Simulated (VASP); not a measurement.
All values below come from PBEsol GGA, VASP's PBE PAW potentials (set 64) (plane waves; VASP).

Input for VASP

KPOINTS:
```
K-points
0
gamma
10 10 6
```

### POSCAR
```
ZrSe2
1
    1.8682357727    -3.2358795005    -0.0000000000
    1.8682357727     3.2358795005    -0.0000000000
    0.0000000000     0.0000000000     6.1259565768
Zr Se
1 2
Direct
  0.0000000000   0.0000000000   0.0000000000
  0.3333330000   0.6666670000   0.2586873270
  0.6666670000   0.3333330000   0.7413126730
```

INCAR:
```
# general
SYSTEM =ZrSe2
PREC   =Accurate
ENCUT  =400   # plane-wave cut-off (eV)
LREAL  =.False.   # projection in real space or not
LASPH  =.True.
NBANDS =48

# electronic loop
EDIFF  =1E-7   # SCF stop (eV)
NELM   =100
ALGO   =Normal
LMAXMIX=4   # l cut-off of mixed one-centre charges

# smearing
ISMEAR =0
SIGMA  =0.01   # width (eV)

# functional
GGA    =PS

# output
LWAVE  =.False.
LCHARG =.False.
NEDOS  =1001   # DOS grid

# other
LOPTICS=.True.
CSHIFT =0.1
```

POTCAR, in this order: Zr_sv Se (PBE.64 set). Program: vasp_std.

The resulting files:

File OSZICAR:
```
       N       E                     dE             d eps       ncg     rms          rms(c)
DAV:   1     0.139451199140E+03    0.13945E+03   -0.85436E+03  6944   0.376E+02
DAV:   2    -0.161825274633E+02   -0.15563E+03   -0.14821E+03  8368   0.129E+02
DAV:   3    -0.222274970890E+02   -0.60450E+01   -0.59543E+01  9376   0.228E+01
DAV:   4    -0.223451346175E+02   -0.11764E+00   -0.11745E+00  8344   0.261E+00
DAV:   5    -0.223469470936E+02   -0.18125E-02   -0.18124E-02  8720   0.300E-01    0.146E+01
DAV:   6    -0.209155643454E+02    0.14314E+01   -0.27549E+00  7880   0.465E+00    0.606E+00
DAV:   7    -0.208231051532E+02    0.92459E-01   -0.14822E-01  7688   0.127E+00    0.282E+00
DAV:   8    -0.208139339461E+02    0.91712E-02   -0.33920E-02  8768   0.646E-01    0.457E-01
DAV:   9    -0.208134188975E+02    0.51505E-03   -0.63789E-03  7824   0.285E-01    0.183E-01
DAV:  10    -0.208134107222E+02    0.81752E-05   -0.10949E-03  8384   0.936E-02    0.823E-02
DAV:  11    -0.208133858986E+02    0.24824E-04   -0.12004E-04  7880   0.279E-02    0.182E-02
DAV:  12    -0.208133912657E+02   -0.53671E-05   -0.46205E-06  8272   0.690E-03    0.633E-03
DAV:  13    -0.208133912413E+02    0.24424E-07   -0.75372E-07  8160   0.184E-03
   1 F= -.20813391E+02 E0= -.20813391E+02  d E =-.180881E-12
 imaginary and real dielectric function
```

OUTCAR:
```
------------------------ aborting loop because EDIFF is reached ----------------------------------------
  FORCE on cell =-STRESS in cart. coord.  units (eV):
  Direction    XX          YY          ZZ          XY          YZ          ZX
  --------------------------------------------------------------------------------------
  Total       -0.0720525     -0.0720525      0.0467661      0.0000000      0.0000000      0.0000000
  in kB       -1.5585889     -1.5585892      1.0116118      0.0000000      0.0000000      0.0000000
  external PRESSURE =      -0.7018554 kB  Pullay stress =       0.0000000 kB
  volume of cell :       74.07
      direct lattice vectors                 reciprocal lattice vectors
     1.868235773 -3.235879500  0.000000000     0.267632173 -0.154517497  0.000000000
     1.868235773  3.235879500  0.000000000     0.267632173  0.154517497  0.000000000
     0.000000000  0.000000000  6.125956577     0.000000000  0.000000000  0.163239812
  FREE ENERGIE OF THE ION-ELECTRON SYSTEM (eV)
  ---------------------------------------------------
  free  energy   TOTEN  =       -20.8133912413 eV

  energy  without entropy=      -20.8133912413  energy(sigma->0) =      -20.81339124

 plasma frequency squared (from intraband transitions) (eV^2)
  --------------------------------------------------------------------------------------
       0.000       0.000       0.000
       0.000       0.000       0.000
       0.000       0.000       0.000

 plasma frequency squared (from interband transitions, int dw w eps(2)(w)) (eV^2)
  --------------------------------------------------------------------------------------
     410.878       0.000       0.000       0.000      -0.000      -0.000
       0.000      -0.000     410.878       0.000      -0.000       0.000
      -0.000       0.000      -0.000      -0.000     409.015       0.000
```
(Selected blocks of OUTCAR.)

File OUTCAR:
```
 val. band max:        4.6239849432   @ k =   0.0000   0.0000   0.0000

 cond. band min:       4.7344107935   @ k =   0.5000   0.0000   0.5000


 Fermi energy:         4.6909768353

 k-point     1 :       0.0000    0.0000    0.0000
  band No.  band energies     occupation
      1     -44.7067      2.00000
      2     -22.8050      2.00000
      3     -22.6791      2.00000
      4     -22.6791      2.00000
      5      -8.8023      2.00000
      6      -7.4560      2.00000
      7      -0.3858      2.00000
      8       1.9408      2.00000
      9       1.9408      2.00000
     10       4.6237      2.00000
     11       4.6240      2.00000
     12       4.6240      2.00000
     13       5.6402      0.00000
     14       5.6402      0.00000
     15       5.9617      0.00000
     16       8.8274      0.00000
     17       8.8274      0.00000
     18       9.3140      0.00000
     19       9.5463      0.00000
     20      13.5471      0.00000
     21      13.5471      0.00000
     22      15.8015      0.00000
     23      16.4357      0.00000
     24      17.4396      0.00000
     25      17.9668      0.00000
     26      17.9668      0.00000
     27      18.6538      0.00000
     28      18.6539      0.00000
     29      19.0758      0.00000
     30      19.3573      0.00000
     31      19.3574      0.00000
     32      19.4488      0.00000
     33      23.5102      0.00000
     34      23.5102      0.00000
     35      24.4722      0.00000
     36      26.3770      0.00000
     37      27.0223      0.00000
     38      27.0223      0.00000
     39      27.2129      0.00000
     40      27.2130      0.00000
     41      30.5047      0.00000
     42      31.2014      0.00000
     43      31.2014      0.00000
     44      31.8687      0.00000
     45      32.2053      0.00000
     46      33.7494      0.00000
     47      35.5108      0.00000
     48      35.5136      0.00000

 k-point     2 :       0.1000   -0.0000    0.0000
  band No.  band energies     occupation
...
```

The dielectric response may not be converged in the k-mesh; for small gaps it tends to come out too large. Without a dispersion term in the relaxation, distances and binding between the weakly bound layers, chains or molecules are unreliable, and so is what depends on them.

The compound is ZrSe2 in the 1T layered structure. It was relaxed first.
